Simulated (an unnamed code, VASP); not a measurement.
# In26Si8O55 (amorphous 62In2O3-38SiO2 (mol %)): VASP beside the unnamed code, part 2 of 2

Aim: how closely do two programs agree when they are given the same cell, functional and k mesh? The cell is taken from a series of runs on this material, whose earlier steps may have relaxed, scaled, displaced or heated it; both programs get it as it stands.

VASP 6.6.1 and the unnamed code.

So far. Step 2 (VASP: single point, r2SCAN): The run ends at a pressure of 0.55 GPa, with forces up to 0.070 eV/Å.

## Step 3: unnamed code: single point, r2SCAN

Level of this step: the unnamed code beside VASP: Kohn-Sham DFT, plane waves, r2SCAN (unnamed code).

The unnamed code runs on its PAW soft_1 files.

The same cell, functional, mesh and smearing now go to the unnamed code, which takes its cutoff from its data sets.

input.yaml reads:

```yaml
crystal:
  lattice:
    - [10.32103, -0.14174, -0.1214]
    - [-0.14174, 10.52248, 0.07592]
    - [-0.1214, 0.07592, 10.63713]
  atoms:
    - { symbol: In, position: [0.53725, 0.43914, 0.25995] }
    - { symbol: In, position: [0.35283, 0.68308, 0.5346] }
    - { symbol: In, position: [0.44618, 0.68079, 0.92519] }
    - { symbol: In, position: [0.88232, 0.1297, 0.64902] }
    - { symbol: In, position: [0.5751, 0.1765, 0.78494] }
    - { symbol: In, position: [0.13687, 0.65689, 0.06164] }
    - { symbol: In, position: [0.79345, 0.61645, 0.41473] }
    - { symbol: In, position: [0.27053, 0.35097, 0.03653] }
    - { symbol: In, position: [0.66038, 0.78789, 0.22403] }
    - { symbol: In, position: [0.33444, 0.90753, 0.71429] }
    - { symbol: In, position: [0.09842, 0.63367, 0.35638] }
    - { symbol: In, position: [0.46375, 0.05936, 0.3102] }
    - { symbol: In, position: [0.2243, 0.52291, 0.77278] }
    - { symbol: In, position: [0.05566, 0.39242, 0.54421] }
    - { symbol: In, position: [0.67399, 0.2435, 0.06151] }
    - { symbol: In, position: [0.93252, 0.32405, 0.87578] }
    - { symbol: In, position: [0.6719, 0.90241, 0.89176] }
    - { symbol: In, position: [0.63393, 0.89789, 0.56181] }
    - { symbol: In, position: [0.74115, 0.37173, 0.55823] }
    - { symbol: In, position: [0.74093, 0.56652, 0.02816] }
    - { symbol: In, position: [0.1401, 0.07906, 0.47321] }
    - { symbol: In, position: [0.02717, 0.9498, 0.87961] }
    - { symbol: In, position: [0.98119, 0.37852, 0.21029] }
    - { symbol: In, position: [0.38634, 0.02552, 0.98908] }
    - { symbol: In, position: [0.77415, 0.11775, 0.32184] }
    - { symbol: In, position: [0.24473, 0.2012, 0.77173] }
    - { symbol: Si, position: [0.6933, 0.63004, 0.74328] }
    - { symbol: Si, position: [0.92865, 0.89153, 0.12549] }
    - { symbol: Si, position: [0.00618, 0.85178, 0.56215] }
    - { symbol: Si, position: [0.97148, 0.67771, 0.79206] }
    - { symbol: Si, position: [0.38143, 0.74911, 0.22852] }
    - { symbol: Si, position: [0.44683, 0.41079, 0.59406] }
    - { symbol: Si, position: [0.29557, 0.30289, 0.35885] }
    - { symbol: Si, position: [0.13512, 0.09272, 0.16796] }
    - { symbol: O, position: [0.72763, 0.2826, 0.87651] }
    - { symbol: O, position: [0.84586, 0.2335, 0.17845] }
    - { symbol: O, position: [0.81367, 0.93903, 0.21449] }
    - { symbol: O, position: [0.6253, 0.74502, 0.02363] }
    - { symbol: O, position: [0.04078, 0.00108, 0.07745] }
    - { symbol: O, position: [0.6742, 0.45108, 0.39535] }
    - { symbol: O, position: [0.01487, 0.77306, 0.17346] }
    - { symbol: O, position: [0.31839, 0.15212, 0.39713] }
    - { symbol: O, position: [0.62515, 0.03855, 0.42702] }
    - { symbol: O, position: [0.49091, 0.55709, 0.58923] }
    - { symbol: O, position: [0.5856, 0.19692, 0.23231] }
    - { symbol: O, position: [0.95789, 0.80953, 0.70485] }
    - { symbol: O, position: [0.11919, 0.24034, 0.12234] }
    - { symbol: O, position: [0.90493, 0.34124, 0.67641] }
    - { symbol: O, position: [0.86146, 0.87855, 0.98101] }
    - { symbol: O, position: [0.18988, 0.55466, 0.52276] }
    - { symbol: O, position: [0.9328, 0.98182, 0.52805] }
    - { symbol: O, position: [0.35218, 0.3477, 0.22259] }
    - { symbol: O, position: [0.75555, 0.5676, 0.62138] }
    - { symbol: O, position: [0.95692, 0.1227, 0.82996] }
    - { symbol: O, position: [0.40018, 0.37965, 0.44817] }
    - { symbol: O, position: [0.29312, 0.54051, 0.96396] }
    - { symbol: O, position: [0.15999, 0.89825, 0.57241] }
    - { symbol: O, position: [0.68373, 0.77402, 0.4215] }
    - { symbol: O, position: [0.28717, 0.05269, 0.15523] }
    - { symbol: O, position: [0.94885, 0.48442, 0.39296] }
    - { symbol: O, position: [0.97429, 0.73987, 0.4649] }
    - { symbol: O, position: [0.84177, 0.2214, 0.47552] }
    - { symbol: O, position: [0.37715, 0.22256, 0.93601] }
    - { symbol: O, position: [0.9155, 0.45561, 0.02443] }
    - { symbol: O, position: [0.78001, 0.63285, 0.21218] }
    - { symbol: O, position: [0.59356, 0.56464, 0.84165] }
    - { symbol: O, position: [0.56543, 0.31887, 0.63702] }
    - { symbol: O, position: [0.40376, 0.10065, 0.70374] }
    - { symbol: O, position: [0.70111, 0.03281, 0.71312] }
    - { symbol: O, position: [0.66103, 0.77984, 0.72474] }
    - { symbol: O, position: [0.45658, 0.87868, 0.87831] }
    - { symbol: O, position: [0.31919, 0.69885, 0.74389] }
    - { symbol: O, position: [0.43239, 0.86398, 0.55159] }
    - { symbol: O, position: [0.4829, 0.63493, 0.24266] }
    - { symbol: O, position: [0.06763, 0.73913, 0.89986] }
    - { symbol: O, position: [0.03362, 0.55969, 0.72849] }
    - { symbol: O, position: [0.14323, 0.31906, 0.37845] }
    - { symbol: O, position: [0.32697, 0.37981, 0.68741] }
    - { symbol: O, position: [0.82709, 0.64096, 0.84324] }
    - { symbol: O, position: [0.14028, 0.34667, 0.86645] }
    - { symbol: O, position: [0.47653, 0.87888, 0.23383] }
    - { symbol: O, position: [0.27842, 0.73976, 0.34284] }
    - { symbol: O, position: [0.2174, 0.00142, 0.85109] }
    - { symbol: O, position: [0.60305, 0.428, 0.08078] }
    - { symbol: O, position: [0.59375, 0.07012, 0.97304] }
    - { symbol: O, position: [0.11071, 0.20106, 0.61553] }
    - { symbol: O, position: [0.1305, 0.5206, 0.19773] }
    - { symbol: O, position: [0.31279, 0.75895, 0.08916] }
    - { symbol: O, position: [0.06929, 0.05705, 0.29909] }
kpoints:
  mp_grid: { grid: [1, 1, 1] }
hamiltonian:
  xc: r2scan
  pseudopotentials: { kind: paw, paw: { folder: soft_1 } }
scf:
  occupations: { method: gaussian, width: 0.025 }
output:
  forces: true
  stress: true
  populations: true
  dos:
    method: { smearing: { sigma: 0.1 } }
    de: 0.1
    projected: { site_lists: { In: [In], O: [O], Si: [Si] } }
  eigenvalues: true
  write_density: true
  write_potential: true
  volumetric_format: npy
```

Started as:

```bash
$ dft run input.yaml --threads 4 --pin off --max-ram 15872MiB --backend cpu --events-out ev --progress --plain --runs-dir out
```

Numbers of over 12 decimals in the logs are rounded to 6 here.

The program printed:

```text
Engine: dft, aarch64-unknown-linux-gnu
Pseudopotentials: kind: paw
Pseudopotential: In, paw, valence charge 13, recommended cutoff 500 eV (meta_gga), soft_1/In.paw
Pseudopotential: Si, paw, valence charge 4, recommended cutoff 500 eV (meta_gga), soft_1/Si.paw
Pseudopotential: O, paw, valence charge 6, recommended cutoff 500 eV (meta_gga), soft_1/O.paw
Functional definition: r2SCAN
  parameter k0 = 0.174
  parameter k1 = 0.065
  parameter a1 = 4.9479
  exchange = r2scan_x(k0 = k0, k1 = k1, a1 = a1)
  correlation = r2scan_c
Crystal: 89 atoms, lattice volume = 1154.797 Å³
Basis set: ecut = 500 eV, 29317 PW (Γ), exchange–correlation on 320×320×320 points (64 copies of the dense FFT grid, shifted against one another)
Bands: 439, of which v1, the nominal top of the filled ones, is band 350 counted from 1 (349 counted from 0)
Symmetry: 1 space group operations
Space group: P1 (ITA 1), of the structure as read, at distance tolerance 1.0e-4 Å
k-points: 1
Non-local potential: In, projectors of the file, l = 0: 2, l = 1: 2, l = 2: 2, l = 3: 1
Non-local potential: Si, projectors of the file, l = 0: 2, l = 1: 2, l = 2: 1
Non-local potential: O, projectors of the file, l = 0: 2, l = 1: 2, l = 2: 1
PAW form: soft (Blöchl's): semilocal exchange-correlation on the pseudo side does not see the compensation charge
PAW frozen core: In, regenerated for the run's functional (the file was generated under x = pbe(κ = 0.804, μ = 0.219515), c = pbe(β = 0.066725))
PAW frozen core: Si, regenerated for the run's functional (the file was generated under x = pbe(κ = 0.804, μ = 0.219515), c = pbe(β = 0.066725))
PAW frozen core: O, regenerated for the run's functional (the file was generated under x = pbe(κ = 0.804, μ = 0.219515), c = pbe(β = 0.066725))
PAW one-centre angular grid: In, 590 points (default); XC on 160 Gauss nodes
PAW one-centre angular grid: Si, 302 points (default); XC on 160 Gauss nodes
PAW one-centre angular grid: O, 302 points (default); XC on 160 Gauss nodes
Initial density: superposition of atomic densities (chi_scale 0.1, normalization cell, long waves kept (reshape's long-wave potential 0.73 eV rms))
Initial wavefunctions: pseudopotential atomic-orbital guess
Functional: x = r2scan, c = r2scan; τ floored in thin density (d = 2e-4 eV/Å³)
SCF iter   1: F=—  HF=-182346.713934 eV  |F-HF|=—  |Δ(HF+E_count)|=         —  Δρ=8.42e-2  dr2=8.59e1  dr2_τ=7.27e0  ethr=3.10e-3  ⟨swp⟩=6.0  Hψ=1874  notcnv=0  defer=8
preconditioner: auto → Resta (q_TF=auto, 2.510 Å⁻¹)  ε∞=3.6  [insulator: Δε(μ)=1.276 eV  Ē_g=17.854 eV  σ=0.025 eV  W_gap=1.00  n_scr=304 (ndim 8)  ℏωp=28.9 eV  f_vac=0.012  D(μ)=0.00/eV (n_scr^D=0)  ε∞_Penn≈3.6]
SCF iter   2: F=—  HF=-182330.502762 eV  |F-HF|=—  |Δ(HF+E_count)|=    1.62e1  Δρ=4.12e-2  dr2=1.78e1  dr2_τ=1.09e0  ethr=3.10e-3  ⟨swp⟩=3.0  Hψ=859  notcnv=0  defer=84
SCF iter   3: F=—  HF=-182329.085641 eV  |F-HF|=—  |Δ(HF+E_count)|=    1.42e0  Δρ=1.23e-2  dr2=2.40e0  dr2_τ=2.01e-1  ethr=2.54e-3  ⟨swp⟩=3.0  Hψ=860  notcnv=0  defer=84
SCF iter   4: F=—  HF=-182328.819913 eV  |F-HF|=—  |Δ(HF+E_count)|=   2.66e-1  Δρ=4.80e-3  dr2=2.01e-1  dr2_τ=2.15e-2  ethr=3.43e-4  ⟨swp⟩=3.0  Hψ=830  notcnv=0  defer=84
SCF iter   5: F=—  HF=-182328.847960 eV  |F-HF|=—  |Δ(HF+E_count)|=   2.80e-2  Δρ=1.93e-3  dr2=3.82e-2  dr2_τ=4.07e-3  ethr=2.88e-5  ⟨swp⟩=2.0  Hψ=673  notcnv=0  defer=84
SCF iter   6: F=—  HF=-182328.848832 eV  |F-HF|=—  |Δ(HF+E_count)|=   8.73e-4  Δρ=8.68e-4  dr2=7.92e-3  dr2_τ=8.06e-4  ethr=5.45e-6  ⟨swp⟩=2.0  Hψ=709  notcnv=0  defer=84
SCF iter   7: F=—  HF=-182328.848803 eV  |F-HF|=—  |Δ(HF+E_count)|=   2.91e-5  Δρ=2.72e-4  dr2=7.91e-4  dr2_τ=8.57e-5  ethr=1.13e-6  ⟨swp⟩=2.0  Hψ=679  notcnv=0  defer=84
SCF iter   8: F=—  HF=-182328.848865 eV  |F-HF|=—  |Δ(HF+E_count)|=   6.22e-5  Δρ=1.11e-4  dr2=1.29e-4  dr2_τ=1.42e-5  ethr=1.13e-7  ⟨swp⟩=2.0  Hψ=705  notcnv=0  defer=84
SCF iter   9: F=—  HF=-182328.848904 eV  |F-HF|=—  |Δ(HF+E_count)|=   3.88e-5  Δρ=3.73e-5  dr2=1.63e-5  dr2_τ=1.35e-6  ethr=1.85e-8  ⟨swp⟩=2.0  Hψ=670  notcnv=0  defer=84
SCF iter  10: F=—  HF=-182328.848193 eV  |F-HF|=—  |Δ(HF+E_count)|=   7.12e-4  Δρ=2.07e-5  dr2=4.63e-6  dr2_τ=5.09e-7  ethr=2.33e-9  ⟨swp⟩=2.0  Hψ=789  notcnv=0  defer=84
SCF iter  11: F=—  HF=-182328.848193 eV  |F-HF|=—  |Δ(HF+E_count)|=   1.91e-7  Δρ=5.39e-6  dr2=3.57e-7  dr2_τ=2.95e-8  ethr=6.61e-10  ⟨swp⟩=2.0  Hψ=705  notcnv=0  defer=84
SCF iter  12: F=—  HF=-182328.848193 eV  |F-HF|=—  |Δ(HF+E_count)|=   1.55e-7  Δρ=3.48e-6  dr2=1.22e-7  dr2_τ=1.34e-8  ethr=1.43e-11  ⟨swp⟩=17.0  Hψ=3865  notcnv=0
SCF iter  13: F=-182328.848193 eV  HF=-182328.848193 eV  |F-HF|=9.31e-10  |Δ(HF+E_count)|=   6.46e-9  Δρ=7.23e-7  dr2=6.26e-9  dr2_τ=4.98e-10  ethr=1.43e-11  ⟨swp⟩=8.0  Hψ=2424  notcnv=0
SCF 1 converged in 13 iterations: F = -182328.848193 eV  dr2 = 6.26e-9
[...]
atom  48  O      0.01079507     0.00580163     0.00399296
  atom  49  O      0.00502364    -0.01612856    -0.00173287
  atom  50  O     -0.00400392    -0.00170766     0.00090297
  atom  51  O      0.00291792     0.00257251     0.00049490
  atom  52  O     -0.00234782     0.00271891    -0.00831101
  atom  53  O     -0.00142332     0.00189835     0.00099936
  atom  54  O      0.00075805     0.00338234    -0.00270247
  atom  55  O     -0.00550085     0.00076324    -0.00143448
  atom  56  O     -0.00293705     0.00074714     0.01085291
  atom  57  O     -0.00178828    -0.00321416    -0.00325112
  atom  58  O      0.00361648     0.00005742     0.00129590
  atom  59  O      0.00697399    -0.00316725    -0.00267776
  atom  60  O      0.01004629    -0.00098158    -0.00733217
  atom  61  O      0.00059331    -0.00629207    -0.00700996
  atom  62  O     -0.00867363     0.00381828     0.00075391
  atom  63  O     -0.00056799     0.00531028    -0.00671723
  atom  64  O      0.00828808    -0.00779201     0.00485124
  atom  65  O     -0.00731905    -0.00214509    -0.01160491
  atom  66  O     -0.00089509     0.00303460     0.00134902
  atom  67  O      0.00757870    -0.00551662     0.01059483
  atom  68  O     -0.00343488    -0.00331237     0.00271624
  atom  69  O      0.00088297    -0.00541925     0.00109321
  atom  70  O      0.00275794     0.00840779     0.00391611
  atom  71  O     -0.00482005    -0.00323957     0.00091848
[...]
atom  82  O     -0.00087374    -0.00168610    -0.00178998
  atom  83  O     -0.00349971    -0.00257255     0.00000767
  atom  84  O      0.00889602     0.00832281    -0.00294328
  atom  85  O     -0.00571756     0.00245362     0.00472349
  atom  86  O      0.00014683     0.00282989     0.00302475
  atom  87  O     -0.00486234    -0.00845416     0.00606473
  atom  88  O     -0.00225364    -0.00303764     0.00302443
  atom  89  O     -0.00540317     0.00190612     0.00776431
  max |Σ_I F_I| component: 8.83e-5 eV/Å
--- Stress (GPa, compression-positive) ---
        0.006322      -0.010067      -0.002181
       -0.010068       0.006204      -0.010023
       -0.002182      -0.010023       0.017636
  P = ⅓ Tr σ = 0.0101 GPa (0.101 kbar)
--- Band table (eV) ---
  k-point 0: bands = [... 346 lower, 6.9828, 7.0756, 7.1523, 7.2667, 8.8870, 11.1705, 11.2233, 11.2727, ... 85 higher]
--- Löwdin populations: 89 sites ---
  site symbol       q [e]
     0     In     11.6745
     1     In     11.7010
     2     In     11.6987
     3     In     11.7624
     4     In     11.7264
     5     In     11.7062
     6     In     11.7058
     7     In     11.6946
     8     In     11.7173
     9     In     11.7371
    10     In     11.6973
    11     In     11.6759
    12     In     11.7307
    13     In     11.7135
    14     In     11.7383
    15     In     11.7175
    16     In     11.7116
    17     In     11.7096
    18     In     11.7065
    19     In     11.7195
    20     In     11.6665
    21     In     11.6929
    22     In     11.6980
    23     In     11.7116
[...]
81      O      6.7744
    82      O      6.7842
    83      O      6.7994
    84      O      6.7740
    85      O      6.7752
    86      O      6.7809
    87      O      6.7857
    88      O      6.7980
  spilling = 0.005646 (of n_electrons = 700.000000)
```

Run time: 70 s. Hardware: 4 threads of Arm Neoverse V1, shared host; peak memory 3.4 GiB.

The column dr2 measures how far the density is from self-consistency, as an energy; F and HF (Harris–Foulkes) agree once it is small.

## Step 4: Comparison

Known differences besides the potentials themselves: VASP keeps PBE cores, the unnamed code makes them for the functional; the cutoff is 500 eV in the unnamed code and 660 eV in VASP (PREC = Accurate, projectors in real space). Total energies have different zeros and are not compared.

Compared:

```tsv
quantity	unnamed code	VASP	difference
pressure (GPa)	0.01	0.55	-0.54
gap on the k mesh (eV)	1.620	1.599	+0.021
```

Forces on 7 of the 89 atoms, those with the largest forces and the largest differences (eV/Å; atoms numbered as in POSCAR):

```tsv
atom	unnamed code x, y, z	VASP x, y, z
In8	0.008, -0.008, 0.012	0.025, 0.029, 0.051
In11	-0.012, -0.001, 0.008	-0.037, 0.038, -0.036
Si30	-0.023, 0.033, -0.006	-0.061, 0.033, -0.007
O63	-0.001, 0.005, -0.007	0.058, 0.025, -0.017
O65	-0.007, -0.002, -0.012	0.058, -0.028, -0.023
O84	0.009, 0.008, -0.003	-0.032, 0.012, -0.054
O87	-0.005, -0.008, 0.006	0.045, -0.051, 0.010
```

The forces differ by 22 meV/Å r.m.s., where the r.m.s. force is 0.007 eV/Å in the unnamed code and 0.023 eV/Å in VASP: the atoms lie near their places of rest in the unnamed code, so a percentage would say little (all taken over all components). A gap on the mesh is an upper bound, since the band edges may lie between its points.

## Step 5: What came out

- r.m.s. force difference (single point, r2SCAN): 22 meV/Å
- difference in pressure (single point, r2SCAN): -0.54 GPa

The r.m.s. force difference is 22 meV/Å (single point, r2SCAN), beyond the 12 meV/Å picked in this series as the mark of a large difference. What causes the difference of the single point, r2SCAN pair stays open here. Such differences can come from data sets, numerical settings and the points named under the comparisons, not from the functional's error against experiment.

[Lines on the potential files, build, host, timing and source positions are cut from VASP's logs without a mark.]

[Logs are printed without paths, hosts, clocks, repeated set-up lines and the standing remarks that a program may print on its own settings, such as how far it seeks lower states.]

[Hosts, paths, dates, database ids (printed as entryN), source tags and the programs' standing remarks are cut or masked in the printed files.]

[VASP runs that did not converge can be left out without a line of their own.]
